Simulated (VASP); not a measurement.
# ZrO, self-consistent run: which settings are enough?

ZrO, molecule in box, 2 atoms in the cell. MS2; PAW potentials O, Zr_sv (PBE set). VASP 6.6.1. The cell is changed on purpose: last atom moved by 0.05 Å along z.

Wanted: energy within 0.5 meV/atom; forces within 0.003 eV/Å.

What the run is for: forces; Accuracy asked: tight.

POSCAR:
```
ZrO
1.0
    9.0000000000      0.0000000000      0.0000000000
    0.0000000000      9.0000000000      0.0000000000
    0.0000000000      0.0000000000     11.0000000000
O Zr
1 1
Direct
    0.5014444400      0.5023333300      0.4252909100
    0.5014444400      0.5023333300      0.5854363600
```

The series start from Plane-wave cutoff (eV): 520; Bands in all (NBANDS): 19; Aspherical gradient terms in the spheres (LASPH): yes; Projection operators (LREAL): Auto, ROPT -0.00025; Use of symmetry (ISYM): defaults. Each series keeps the choices made before it, and each single choice may use up half of a tolerance.

## Plane-wave cutoff (eV)

| Plane-wave cutoff (eV) | Energy less reference (meV/atom) | Forces, largest deviation (eV/Å) | SCF iterations | Time (s) |
|---|---|---|---|---|
| 400 | -6.36 | 0.0225 | 61 | 161 |
| 460 | 2.91 | 0.0214 | 86 | 283 |
| 520 | 3.49 | 0.0182 | 99 | 396 |
| 600 | 1.44 | 0.0057 | 67 | 399 |
| 720 (reference) | 0.00 | 0.0000 | 66 | 474 |

Chosen: 720; the next looser run is off by more than half of the tolerance, so convergence isn't shown beyond this value.

## Bands in all (NBANDS)

| Bands in all (NBANDS) | Energy less reference (meV/atom) | Forces, largest deviation (eV/Å) | SCF iterations | Time (s) |
|---|---|---|---|---|
| 10 | 0.03 | 0.0014 | 51 | 249 |
| 11 | 0.01 | 0.0008 | 71 | 355 |
| 13 | 0.03 | 0.0015 | 69 | 357 |
| 15 | 0.02 | 0.0002 | 69 | 358 |
| 19 | 0.02 | 0.0006 | 66 | 474 |
| 29 (reference) | 0.00 | 0.0000 | 50 | 314 |

Chosen: 10, the loosest value from which every tighter one stays within half of the tolerance.

## All choices together

| Input | Energy less reference (meV/atom) | Forces, largest deviation (eV/Å) | Time (s) |
|---|---|---|---|
| the program's defaults (naive) | no result | no result | 61 |
| chosen settings | 0.03 | 0.0014 | 249 |
| reference settings throughout | 0.00 | 0.0000 | 314 |

The chosen settings stay within the tolerance of the reference run, but the reference itself isn't shown to be converged in: Plane-wave cutoff (eV).

Values of the reference run: Forces: 0, 0, 2.119, 0, 0, -2.119 eV/Å.

## The input

INCAR:
```
ALGO = Normal
EDIFF = 1E-6
EFERMI = MIDGAP
ENCUT = 720
GGA_COMPAT = False
ISIF = 0
ISMEAR = 0
LASPH = True
LCHARG = False
LMIXTAU = True
LREAL = Auto
LWAVE = False
METAGGA = MS2
NBANDS = 10
NELM = 120
NELMDL = -8
PREC = Accurate
ROPT = -0.00025 -0.00025
SIGMA = 0.03
```

KPOINTS:
```
k-points
0
Gamma
  1 1 1
```

Commands:
```
cat potpaw_PBE.64/O/POTCAR potpaw_PBE.64/Zr_sv/POTCAR > POTCAR
mpirun -np 1 vasp_gam > vasp.out
```

The chosen input took VASP 6.6.1 249 s on 1 core (AMD EPYC 9R45 (Zen 5)), a shared host.

## An input that fails: mixing far too strong

VASP's message: EDDAV: Call to ZHEGV failed. Returncode = 7 1 8.

Changes against the starting input:
```
- NELM = 120
+ NELM = 55
+ IMIX = 1
+ AMIX = 2.5
+ BMIX = 0.0001
```
